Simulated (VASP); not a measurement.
Energy against volume of K₂S (antifluorite). All values below come from PBEsol GGA, VASP's PBE PAW potentials (set 64) (plane waves; VASP). Numerical set-up: 520 eV cut-off, 5×5×5 Γ-centred mesh, Gaussian smearing of 0.050 eV, potentials K_sv S.

```
V (Å³/atom)  E (eV/atom)
-----------  -----------
31.162          -3.28047
32.156          -3.28635
33.151          -3.28788
34.145          -3.28575
```

**Question.** Fit these four points and predict the energy of the run at 35.140 Å³/atom.

**Answer.** A cubic in V^(−2/3), the third-order Birch-Murnaghan form, passes through the four points with V0 = 33.04 Å³/atom and B0 = 20 GPa, and gives -3.2805 eV/atom there. The run gave -3.2805 eV/atom, +0.0 meV/atom from the fit; all five points give B0 = 20 GPa.

The compound is K2S in the antifluorite structure. It was relaxed first.
